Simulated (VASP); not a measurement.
A cell of ZrB2 (AlB2 type) near equilibrium:

```
ZrB2
1.0
    1.58463    -2.74466     0.00000
    1.58463     2.74466     0.00000
    0.00000     0.00000     3.54693
Zr B
1 2
Cartesian
  3.16926   0.00000   3.54693
  1.58463   0.91489   1.77346
  1.58463  -0.91489   1.77346
```

Computed with PBE GGA, VASP's PBE PAW potentials (set 64) (plane waves; VASP).

| run | ΔE (meV/atom) | σxx | σyy | σzz | largest shear component, with its sign (GPa) | largest force (eV/Å) |
|---|---|---|---|---|---|---|
| as it is | 0.0 | 0.18 | 0.18 | 0.09 | 0.00 | 0.000 |
| after one change | 4.3 | 7.29 | 2.07 | 5.92 | 0.00 | 0.015 |
Stress is in GPa, positive when the cell is compressed.

Problem. Which change was made?
A. isotropic strain of +4.0 %
B. isotropic strain of -1.0 %
C. isotropic strain of +1.5 %
D. biaxial strain of -1.0 % in the xz plane

Solution. D, biaxial strain of -1.0 % in the xz plane

The compound is ZrB2 in the AlB2 type structure.
